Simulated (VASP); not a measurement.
## A VASP study of ZnSn (AM05): structure first, properties next

Aim: relax ZnSn, then compute properties on the relaxed cell. The steps: relaxing cell and atoms (AM05), second relaxation, density, ELF and potential (AM05), bands along the symmetry lines (AM05), total and projected DOS (AM05), field gradients at the nuclei (AM05), volume scan with AM05, fit for AM05, band structure (AM05 + SOC) and core-level energies (AM05). The cell is invented: it takes the structure of a Materials Project entry for MgZn (space group 187 there), with some of its atoms replaced by other elements, volume scaled by an estimate. It may not be a known or stable phase.

Program: VASP 6.6.1. Level of theory: AM05; plane waves and PAW (Sn_d, Zn), in the first sound run; inputs show where later runs differ. Results are calculated unless marked as measured.

## Step 1: The starting structure

Before any relaxation, the start is as follows. It takes space group P-6m2 (No. 187, hexagonal). Conventional cell: a = 3.114 Å, b = 3.114 Å, c = 4.619 Å, α = 90.00°, β = 90.00°, γ = 120.00°. Nearest to Sn lie 6 Zn at 2.93 Å and 6 Sn at 3.11 Å. Zn has 6 Sn at 2.93 Å and 6 Zn at 3.11 Å nearest. It derives from MgZn. it takes the structure of a Materials Project entry for MgZn (space group 187 there), with some of its atoms replaced by other elements, volume scaled by an estimate. Farther neighbours are not listed.

## Step 2: Relaxing cell and atoms (AM05)

Properties are meant for the cell that this level of theory prefers, so cell and atoms are relaxed first (ISIF = 3) until forces and stress are small; EDIFFG sets the threshold. AM05 is built from the electron gas and the surface model, and does well on lattice constants.

Contents of INCAR:

```
SYSTEM = ZnSn
PREC = Accurate
ENCUT = 400
EDIFF = 1E-06
NELM = 100
ISMEAR = 0
SIGMA = 0.05
LREAL = .FALSE.
ALGO = Normal
GGA = AM
LORBIT = 11
LWAVE = .FALSE.
LCHARG = .FALSE.
IBRION = 2
NSW = 60
ISIF = 3
EDIFFG = -0.01
```

Contents of POSCAR:

```
ZnSn
1.0
    3.1135810000      0.0000000000      0.0000000000
   -1.5567900000      2.6964400000      0.0000000000
    0.0000000000      0.0000000000      4.6191530000
Sn Zn
1 1
Direct
    0.0000000000      0.0000000000      0.5000000000
    0.6666666700      0.3333333300      0.0000000000
```

Contents of KPOINTS:

```
Automatic mesh
0
Gamma
7 7 4
0 0 0
```

The projector-augmented-wave data sets are Sn_d and Zn (PBE family, release 64).

The run is started by

```
> mpirun -np 1 vasp_std
```

What it wrote:

```text
[banner, memory and clock lines left out]
running    1 mpi-ranks, on    1 nodes
 distrk:  each k-point on    1 cores,    1 groups
 distr:  one band on    1 cores,    1 groups

 POSCAR found type information on POSCAR SnZn
 POSCAR found :  2 types and       2 ions
|                                                                             |
|               ----> ADVICE to this user running VASP <----                  |
|                                                                             |
|     You enforced a specific xc type in the INCAR file but a different       |
|     [... a line on the potential file left out ...]
|     I HOPE YOU KNOW WHAT YOU ARE DOING!                                     |
|                                                                             |

 LDA part: xc-table for (Slater+PW92), standard interpolation
 POSCAR, INCAR and KPOINTS ok, starting setup
 FFT: planning ... GRIDC
 FFT: planning ... GRID_SOFT
 FFT: planning ... GRID
 WAVECAR not read
 entering main loop
       N       E                     dE             d eps       ncg     rms          rms(c)
DAV:   1     0.136790674133E+03    0.13679E+03   -0.12290E+04   824   0.214E+03
DAV:   2     0.355520159030E+01   -0.13324E+03   -0.13158E+03   824   0.359E+02
DAV:   3    -0.500937618568E+01   -0.85646E+01   -0.85284E+01   974   0.101E+02
DAV:   4    -0.515761698209E+01   -0.14824E+00   -0.14821E+00   969   0.137E+01
DAV:   5    -0.516162557724E+01   -0.40086E-02   -0.40084E-02  1002   0.207E+00    0.322E+00
DAV:   6    -0.498889327037E+01    0.17273E+00   -0.94841E-01   941   0.196E+01    0.243E+00
DAV:   7    -0.497581689066E+01    0.13076E-01   -0.76179E-02   959   0.468E+00    0.120E+00
DAV:   8    -0.497036437495E+01    0.54525E-02   -0.97600E-03  1080   0.139E+00    0.129E-01
DAV:   9    -0.497009822886E+01    0.26615E-03   -0.85377E-04  1138   0.567E-01    0.366E-02
DAV:  10    -0.497008127390E+01    0.16955E-04   -0.16298E-04   960   0.163E-01    0.871E-03
DAV:  11    -0.497008091116E+01    0.36275E-06   -0.11829E-05  1146   0.585E-02    0.543E-03
DAV:  12    -0.497008079604E+01    0.11512E-06   -0.10578E-06   509   0.218E-02
   1 F= -.49700808E+01 E0= -.49690836E+01  d E =-.497008E+01
 curvature:   0.00 expect dE= 0.000E+00 dE for cont linesearch  0.000E+00
 trial: gam= 0.00000 g(F)=  0.270E-45 g(S)=  0.152E+00 ort = 0.000E+00 (trialstep = 0.100E+01)
 search vector abs. value=  0.152E+00
 bond charge predicted
       N       E                     dE             d eps       ncg     rms          rms(c)
DAV:   1    -0.823740159435E+01   -0.32673E+01   -0.62212E+01   839   0.169E+02    0.114E+01
DAV:   2    -0.556999055269E+01    0.26674E+01   -0.66672E+00   863   0.473E+01    0.460E+00
DAV:   3    -0.510226634928E+01    0.46772E+00   -0.72752E-01  1064   0.138E+01    0.184E+00
DAV:   4    -0.502606177112E+01    0.76205E-01   -0.76887E-02  1166   0.338E+00    0.487E-01
DAV:   5    -0.501903839144E+01    0.70234E-02   -0.71791E-03  1031   0.881E-01    0.133E-01
DAV:   6    -0.501862559034E+01    0.41280E-03   -0.99226E-04   908   0.353E-01    0.393E-02
DAV:   7    -0.501862185947E+01    0.37309E-05   -0.11506E-04  1117   0.203E-01    0.160E-02
DAV:   8    -0.501861817894E+01    0.36805E-05   -0.38660E-05  1002   0.116E-01    0.471E-03
DAV:   9    -0.501861833585E+01   -0.15692E-06   -0.33130E-06   836   0.242E-02
   2 F= -.50186183E+01 E0= -.50173155E+01  d E =-.485375E-01
[...]
3 F= -.50238118E+01 E0= -.50225556E+01  d E =-.537310E-01
[...]
4 F= -.50238068E+01 E0= -.50225477E+01  d E =-.537261E-01
 curvature:  -0.44 expect dE=-0.408E-04 dE for cont linesearch -0.843E-05
 ZBRENT: accuracy reached
 trial: gam= 0.00000 g(F)=  0.275E-45 g(S)=  0.935E-04 ort =-0.171E-02 (trialstep = 0.952E+00)
 search vector abs. value=  0.935E-04
 bond charge predicted
       N       E                     dE             d eps       ncg     rms          rms(c)
DAV:   1    -0.502454902668E+01   -0.74199E-03   -0.14263E-02   936   0.163E+00    0.161E-01
DAV:   2    -0.502401505921E+01    0.53397E-03   -0.13413E-03   969   0.690E-01    0.798E-02
DAV:   3    -0.502387020001E+01    0.14486E-03   -0.16571E-04  1035   0.203E-01    0.301E-02
DAV:   4    -0.502384918705E+01    0.21013E-04   -0.36764E-05  1131   0.825E-02    0.912E-03
DAV:   5    -0.502384794658E+01    0.12405E-05   -0.60487E-06   957   0.285E-02    0.279E-03
DAV:   6    -0.502384788611E+01    0.60477E-07   -0.35930E-07   452   0.656E-03
   5 F= -.50238479E+01 E0= -.50225849E+01  d E =-.410367E-04
 trial-energy change:   -0.000041  1 .order   -0.000042   -0.000089    0.000005
 step:   0.9050(harm=  0.9050)  dis= 0.00000  next Energy=    -5.023849 (dE=-0.423E-04)
 reached required accuracy - stopping structural energy minimisation
```

Elapsed: 51 s, on 1 MPI rank of AMD EPYC 7R43, shared host; peak memory 0.1 GiB.

Lines that name or quote the potential files are left out of all logs, and their timing lines are given in words.

From OUTCAR (step 2):

```text
ion  position               nearest neighbor table
   1  0.000  0.000  0.500-   2 2.93   2 2.93   2 2.93   2 2.93   2 2.93   2 2.93
   2  0.667  0.333  0.000-   1 2.93   1 2.93   1 2.93   1 2.93   1 2.93   1 2.93

  LATTYP: Found a hexagonal cell.
 ALAT       =     3.1135810000
 C/A-ratio  =     1.4835499703

 Subroutine GETGRP returns: Found 12 space group operations
 (whereof 12 operations were pure point group operations)

The static configuration has the point symmetry D_3h.

 Found     24 irreducible k-points:

   k-points           NKPTS =     24   k-points in BZ     NKDIM =     24   number of bands    NBANDS=     17

   dimension x,y,z NGX =    20 NGY =   20 NGZ =   30
   dimension x,y,z NGXF=    40 NGYF=   40 NGZF=   60

   ENCUT  =  400.0 eV  29.40 Ry    5.42 a.u.   5.08  5.08  7.53*2*pi/ulx,y,z

   NELECT =      26.0000    total number of electrons

 k-points in reciprocal lattice and weights: Automatic mesh
   0.00000000  0.00000000  0.00000000       0.005
   0.14285714  0.00000000  0.00000000       0.031
   0.28571429  0.00000000  0.00000000       0.031
   0.42857143 -0.00000000  0.00000000       0.031
   0.14285714  0.14285714  0.00000000       0.031
   0.28571429  0.14285714  0.00000000       0.061
   0.42857143  0.14285714  0.00000000       0.031
   0.28571429  0.28571429  0.00000000       0.031
   0.00000000  0.00000000  0.25000000       0.010
[...]
0.42857143  0.14285714  0.50000000       0.031
   0.28571429  0.28571429  0.50000000       0.031

 average (electrostatic) potential at core
       1-100.4953       2 -32.8727

 E-fermi :   6.3067

 k-point     1 :       0.0000    0.0000    0.0000
  band No.  band energies     occupation
    ...
      9      -0.8288      2.00000
     10      -0.7127      2.00000
     11      -0.7127      2.00000
     12       2.6439      2.00000
     13       3.4506      2.00000
     14      13.9551      0.00000
     15      13.9551      0.00000
     16      16.8391      0.00000
     17      16.8392      0.00000

 k-point     2 :       0.1429    0.0000    0.0000
  band No.  band energies     occupation
    ...
      9      -0.7951      2.00000
     10      -0.7779      2.00000
     11      -0.7206      2.00000
     12       3.1707      2.00000
     13       3.7725      2.00000
     14      10.5009      0.00000
     15      12.4444      0.00000
     16      14.9081      0.00000
     17      17.6729      0.00000

 k-point     3 :       0.2857    0.0000    0.0000
  band No.  band energies     occupation
    ...
     10      -0.7389      2.00000
     11      -0.6596      2.00000
     12       4.6041      2.00000
     13       4.7521      2.00000
     14       6.1360      2.00000
     15      10.6788      0.00000
     16      12.8711      0.00000
     17      13.7798      0.00000

  Total       -0.0008770     -0.0008770      0.0030468     -0.0000000     -0.0000000      0.0000000
  in kB       -0.0335337     -0.0335337      0.1164976     -0.0000000     -0.0000000      0.0000000
  external PRESSURE =       0.0164767 kB  Pullay stress =       0.0000000 kB

  energy-cutoff  :      400.00
  volume of cell :       41.90
      direct lattice vectors                 reciprocal lattice vectors
     3.193764906  0.000000015  0.000000000     0.313110084  0.180774149 -0.000000000
    -1.596881927  2.765881273 -0.000000000    -0.000000002  0.361548417 -0.000000000
    -0.000000000  0.000000000  4.743489689    -0.000000000  0.000000000  0.210815257

 POSITION                                       TOTAL-FORCE (eV/Angst)
 -----------------------------------------------------------------------------------
      0.00000      0.00000      2.37174        -0.000000      0.000000     -0.000000
      1.59688      0.92196      4.74349         0.000000     -0.000000      0.000000
 -----------------------------------------------------------------------------------
    total drift:                               -0.000009      0.000003      0.000000

  FREE ENERGIE OF THE ION-ELECTRON SYSTEM (eV)
  ---------------------------------------------------
  free  energy   TOTEN  =        -5.0238478861 eV

  energy  without entropy=       -5.0213219739  energy(sigma->0) =       -5.02258493

 reached required accuracy - stopping structural energy minimisation

 total charge
# of ion       s       p       d       tot
------------------------------------------
    1        1.259   0.974  10.007  12.240
    2        0.647   0.292   9.731  10.669
--------------------------------------------------
tot          1.906   1.266  19.738  22.910

[... 3 further parts left out ...]
```

CONTCAR:

```
ZnSn
   1.00000000000000
     3.1937649061439601    0.0000000148770681    0.0000000000000000
    -1.5968819273115855    2.7658812734957179   -0.0000000000000000
    -0.0000000000000000    0.0000000000000000    4.7434896894393486
  Sn              Zn
     1     1
Direct
     0.0000000000000000    0.0000000000000000    0.5000000000000000
     0.6666666699999979    0.3333333300000021    1.0000000000000000
```

The k-mesh is coarse for a metal. The PAW data sets were made with PBE, which is usual practice but a small mismatch for other functionals. After so large a change of volume the plane waves of the start cell no longer fit, so the final stress carries a basis-set error. The run keeps the 12 symmetry operations of its start, so it cannot find a distortion of lower symmetry.

Relaxation path:

| step | energy less that of the first step (eV) | largest force (eV/Å) | pressure (GPa) | volume (Å³) |
| --- | --- | --- | --- | --- |
| 1 | 0.0000 | 0.0000 | 5.97 | 38.78 |
| 2 | -0.0485 | 0.0000 | -1.54 | 42.98 |
| 3 | -0.0537 | 0.0000 | 0.04 | 41.88 |
| 4 | -0.0537 | 0.0000 | -0.06 | 41.94 |
| 5 | -0.0538 | 0.0000 | 0.00 | 41.90 |

| conventional cell, symmetrised | before | after | change |
| --- | --- | --- | --- |
| a (Å) | 3.114 | 3.194 | +2.6 % |
| b (Å) | 3.114 | 3.194 | +2.6 % |
| c (Å) | 4.619 | 4.743 | +2.7 % |
| volume (Å³/atom) | 19.39 | 20.95 | +8.0 % |

The relaxed structure:

```cif
data_structure
_symmetry_space_group_name_H-M 'P 1'
_symmetry_Int_Tables_number 1
_cell_length_a 3.1938
_cell_length_b 3.1938
_cell_length_c 4.7435
_cell_angle_alpha 90.000
_cell_angle_beta 90.000
_cell_angle_gamma 120.000
_cell_volume 41.90
loop_
_atom_site_label
_atom_site_type_symbol
_atom_site_fract_x
_atom_site_fract_y
_atom_site_fract_z
_atom_site_occupancy
Sn1 Sn 0.00000 0.00000 0.50000 1
Zn2 Zn 0.66667 0.33333 0.00000 1
```

Numbers from this step:

```yaml
electrons: 26
bands: 17
irreducible_k_points: 24
symmetry_operations: 12
free_energy_toten: -5.024 eV
energy_at_zero_smearing: -5.023 eV
fermi_energy: 6.307 eV
pressure: 0.001648 GPa
metallic: yes
scf_cycles_over_all_ionic_steps: 41
```

It ends with forces that vanish by symmetry and a pressure of 0.00 GPa.

## Step 3: Second relaxation

The basis stayed that of the start cell while the cell moved. A rerun from the cell reached resets it; the error of the finite cutoff stays.

INCAR is that of step 2.

Contents of POSCAR:

```
ZnSn
1.0
    3.1937649061      0.0000000149      0.0000000000
   -1.5968819273      2.7658812735      0.0000000000
    0.0000000000      0.0000000000      4.7434896894
Sn Zn
1 1
Direct
    0.0000000000      0.0000000000      0.5000000000
    0.6666666700      0.3333333300      0.0000000000
```

KPOINTS is that of step 2.

The run is started by

```
> mpirun -np 1 vasp_std
```

What it wrote:

```text
[banner, memory and clock lines left out]
running    1 mpi-ranks, on    1 nodes
 distrk:  each k-point on    1 cores,    1 groups
 distr:  one band on    1 cores,    1 groups

 POSCAR found type information on POSCAR SnZn
 POSCAR found :  2 types and       2 ions
 [... a notice as in an earlier step ...]

 LDA part: xc-table for (Slater+PW92), standard interpolation
 POSCAR, INCAR and KPOINTS ok, starting setup
 FFT: planning ... GRIDC
 FFT: planning ... GRID_SOFT
 FFT: planning ... GRID
 WAVECAR not read
 entering main loop
       N       E                     dE             d eps       ncg     rms          rms(c)
DAV:   1     0.137472766273E+03    0.13747E+03   -0.12276E+04   816   0.211E+03
DAV:   2     0.417355221847E+01   -0.13330E+03   -0.13197E+03   824   0.356E+02
DAV:   3    -0.502264108671E+01   -0.91962E+01   -0.91583E+01   964   0.103E+02
DAV:   4    -0.519447817147E+01   -0.17184E+00   -0.17180E+00   923   0.145E+01
DAV:   5    -0.519943913043E+01   -0.49610E-02   -0.49608E-02  1035   0.235E+00    0.274E+00
DAV:   6    -0.504588894171E+01    0.15355E+00   -0.82335E-01   933   0.174E+01    0.210E+00
DAV:   7    -0.503525872266E+01    0.10630E-01   -0.62765E-02   978   0.410E+00    0.103E+00
DAV:   8    -0.503098606257E+01    0.42727E-02   -0.86959E-03  1054   0.130E+00    0.129E-01
DAV:   9    -0.503075910273E+01    0.22696E-03   -0.77651E-04  1149   0.454E-01    0.274E-02
DAV:  10    -0.503075577118E+01    0.33316E-05   -0.11023E-04  1002   0.143E-01    0.104E-02
DAV:  11    -0.503075668629E+01   -0.91512E-06   -0.80557E-06   914   0.331E-02
   1 F= -.50307567E+01 E0= -.50294959E+01  d E =-.503076E+01
 curvature:   0.00 expect dE= 0.000E+00 dE for cont linesearch  0.000E+00
 trial: gam= 0.00000 g(F)=  0.460E-44 g(S)=  0.758E-04 ort = 0.000E+00 (trialstep = 0.100E+01)
 search vector abs. value=  0.758E-04
 bond charge predicted
       N       E                     dE             d eps       ncg     rms          rms(c)
DAV:   1    -0.503256566221E+01   -0.18099E-02   -0.30241E-02   851   0.337E+00    0.271E-01
DAV:   2    -0.503106933123E+01    0.14963E-02   -0.49772E-03   852   0.152E+00    0.101E-01
DAV:   3    -0.503084410546E+01    0.22523E-03   -0.32596E-04  1080   0.316E-01    0.431E-02
DAV:   4    -0.503079594509E+01    0.48160E-04   -0.50367E-05  1294   0.123E-01    0.133E-02
DAV:   5    -0.503078984110E+01    0.61040E-05   -0.51503E-06   969   0.244E-02    0.378E-03
DAV:   6    -0.503078939540E+01    0.44570E-06   -0.81275E-07   494   0.968E-03
   2 F= -.50307894E+01 E0= -.50295208E+01  d E =-.327091E-04
 trial-energy change:   -0.000033  1 .order   -0.000032   -0.000076    0.000012
 step:   0.8608(harm=  0.8608)  dis= 0.00000  next Energy=    -5.030789 (dE=-0.326E-04)
 reached required accuracy - stopping structural energy minimisation
```

Wall time 21 s (1 MPI rank); peak memory 0.12 GiB.

Parts of OUTCAR (step 3):

```text
  LATTYP: Found a hexagonal cell.
 ALAT       =     3.1937649061
 C/A-ratio  =     1.4852344580

The static configuration has the point symmetry D_3h.

 Found     24 irreducible k-points:

   dimension x,y,z NGX =    24 NGY =   24 NGZ =   32
   dimension x,y,z NGXF=    48 NGYF=   48 NGZF=   64

   ENCUT  =  400.0 eV  29.40 Ry    5.42 a.u.   5.21  5.21  7.74*2*pi/ulx,y,z

   NELECT =      26.0000    total number of electrons

 E-fermi :   6.2804

 k-point     1 :       0.0000    0.0000    0.0000
  band No.  band energies     occupation
    ...
      9      -0.8535      2.00000
     10      -0.7376      2.00000
     11      -0.7376      2.00000
     12       2.6302      2.00000
     13       3.4263      2.00000
     14      13.9137      0.00000
     15      13.9137      0.00000
     16      16.7990      0.00000
     17      16.8008      0.00000

 k-point     2 :       0.1429    0.0000    0.0000
  band No.  band energies     occupation
    ...
      9      -0.8199      2.00000
     10      -0.8029      2.00000
     11      -0.7458      2.00000
     12       3.1554      2.00000
     13       3.7481      2.00000
     14      10.4676      0.00000
     15      12.4082      0.00000
     16      14.8714      0.00000
     17      17.6957      0.00000

  Total       -0.0066641     -0.0066641     -0.0022836     -0.0000000      0.0000000     -0.0000000
  in kB       -0.2542160     -0.2542159     -0.0871134     -0.0000000      0.0000000     -0.0000000
  external PRESSURE =      -0.1985151 kB  Pullay stress =       0.0000000 kB

  energy-cutoff  :      400.00
  volume of cell :       42.00
      direct lattice vectors                 reciprocal lattice vectors
     3.196283007  0.000000015 -0.000000000     0.312863409  0.180631731  0.000000000
    -1.598140977  2.768062012  0.000000000    -0.000000002  0.361263582  0.000000000
     0.000000000 -0.000000000  4.747116557     0.000000000 -0.000000000  0.210654191

 POSITION                                       TOTAL-FORCE (eV/Angst)
 -----------------------------------------------------------------------------------
      3.19628      0.00000      2.37356         0.000000      0.000000     -0.000000
      1.59814      0.92269     -0.00000        -0.000000     -0.000000      0.000000
 -----------------------------------------------------------------------------------
    total drift:                               -0.000005      0.000001     -0.000000

  FREE ENERGIE OF THE ION-ELECTRON SYSTEM (eV)
  ---------------------------------------------------
  free  energy   TOTEN  =        -5.0307893954 eV

  energy  without entropy=       -5.0282521461  energy(sigma->0) =       -5.02952077

 total charge
# of ion       s       p       d       tot
------------------------------------------
    1        1.259   0.972  10.007  12.238
    2        0.646   0.291   9.732  10.669
--------------------------------------------------
tot          1.905   1.263  19.739  22.907

[... 3 parts as in an earlier step ...]

[... 7 further parts left out ...]
```

CONTCAR:

```
ZnSn
   1.00000000000000
     3.1962830071063890    0.0000000154021464   -0.0000000000000000
    -1.5981409769639727    2.7680620120713444    0.0000000000000000
     0.0000000000000000   -0.0000000000000000    4.7471165572757394
  Sn              Zn
     1     1
Direct
     1.0000000000000000    0.0000000000000000    0.5000000000000000
     0.6666666699999979    0.3333333300000021    0.0000000000000000
```

Little changed from the start: no atom moved by 0.005 Å and no cell edge by 0.1 %.

This step gave:

| Quantity | Value |
| --- | --- |
| free energy (TOTEN) | -5.031 eV |
| energy at zero smearing | -5.030 eV |
| Fermi energy | 6.280 eV |
| pressure | -0.01985 GPa |
| SCF cycles over all ionic steps | 17 |

It ends with forces that vanish by symmetry and a pressure of -0.02 GPa.

(Continued in part 2 of 4.)

[Lines on the potential files, build, host, timing and source positions are cut from VASP's logs without a mark.]

[Logs are printed without paths, hosts, clocks, repeated set-up lines and the standing remarks that a program may print on its own settings, such as how far it seeks lower states.]

[Hosts, paths, dates, database ids (printed as entryN), source tags and the programs' standing remarks are cut or masked in the printed files.]

[A measured line is paired with the nearest computed mode of its activity, which favours agreement.]

[In band tables of VASP the shares of atoms and orbitals are scaled to a sum of 1 inside the atoms' spheres.]
